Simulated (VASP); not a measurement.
Data:

```
CELL_PARAMETERS angstrom
      1.45106    -2.51331     0.00000
      1.45106     2.51331     0.00000
      0.00000     0.00000     2.82912
ATOMIC_POSITIONS crystal
  W  0.00000 0.00000 0.00000
  C  0.33333 0.66667 0.50000
```

The numbers are results of PBEsol GGA, VASP's PBE PAW potentials (set 64) (plane waves; VASP), not measurements. Numerical set-up: 600 eV cut-off, 18×18×16 Γ-centred mesh, first-order Methfessel-Paxton smearing of 0.10 eV, potentials W_sv C.

Each row applies one change to this cell, which was relaxed at other settings and keeps the small stress of the first row; at a fixed cut-off the stress holds a Pulay part, so it need not integrate to ΔE exactly. Stress is in GPa, positive when the cell is compressed.

```
change                             ΔE (meV/atom)    σxx    σyy     σzz  largest shear component, with its sign (GPa)  largest force (eV/Å)
---------------------------------  -------------  -----  -----  ------  --------------------------------------------  --------------------
none                                         0.0  -0.31  -0.31    0.62                                          0.00                 0.000
uniaxial strain of +0.5 % along z            0.5  -1.22  -1.22   -4.27                                          0.00                 0.000
uniaxial strain of -0.5 % along z            1.1   0.63   0.63    5.65                                          0.00                 0.000
uniaxial strain of +1.0 % along z            2.6  -2.09  -2.09   -9.02                                          0.00                 0.000
uniaxial strain of -1.0 % along z            3.8   1.63   1.63   10.81                                          0.00                 0.000
uniaxial strain of +1.5 % along z            6.2  -2.92  -2.92  -13.66                                          0.00                 0.000
uniaxial strain of -1.5 % along z            8.2   2.70   2.70   16.07                                          0.00                 0.000
uniaxial strain of +2.0 % along z           11.3  -3.72  -3.72  -18.15                                          0.00                 0.000
uniaxial strain of -2.0 % along z           14.3   3.84   3.84   21.45                                          0.00                 0.000
uniaxial strain of +2.5 % along z           17.8  -4.50  -4.50  -22.45                                          0.00                 0.000
uniaxial strain of -2.5 % along z           22.1   5.02   5.02   27.01                                          0.00                 0.000
uniaxial strain of +3.0 % along z           25.7  -5.25  -5.25  -26.59                                          0.00                 0.000
uniaxial strain of -3.0 % along z           31.8   6.21   6.21   32.79                                          0.00                 0.000
```

The compound is WC in the wc structure.
